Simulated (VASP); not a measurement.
Computed with PBEsol GGA, VASP's PBE PAW potentials (set 64) (plane waves; VASP). For the alloy's cell: Settings: 520 eV cut-off, 9×9×3 Γ-centred mesh, tetrahedra with Blöchl corrections, potentials In_d N Ga_d.

| end member | E (eV/atom) | V (Å³/atom) | gap (eV) |
|---|---|---|---|
| GaN (wurtzite) | -6.5671 | 11.36 | 1.91 |
| InN (wurtzite) | -5.7896 | 15.48 | 0.00 |

An ordered cell with a fraction 0.50 of the second end member relaxes to

```xyz
8
Lattice="1.6773 -2.9052 0.0000 1.6773 2.9052 0.0000 0.0000 0.0000 10.9976" Properties=species:S:1:pos:R:3 pbc="T T T"
In     1.6773    -0.9684     2.8678
In     1.6773     0.9684    10.8941
N      1.6773    -0.9684     5.0418
N      1.6773     0.9684     2.0395
N      1.6773    -0.9684    10.0809
N      1.6773     0.9684     7.5733
Ga     1.6773    -0.9684     8.1572
Ga     1.6773     0.9684     5.6279
```

Unless said otherwise, spin-orbit coupling is left out, though it shifts the bands of the heavy elements here.

### Question
Estimate the mixing energy, the deviation from a linear volume and the gap.

### Answer
Its energy is -6.1006 eV/atom, so the mixing energy is 78 meV/atom. The volume of 13.40 Å³/atom lies -0.2 % from the linear mean. The cell is gapped, 0.21 eV.
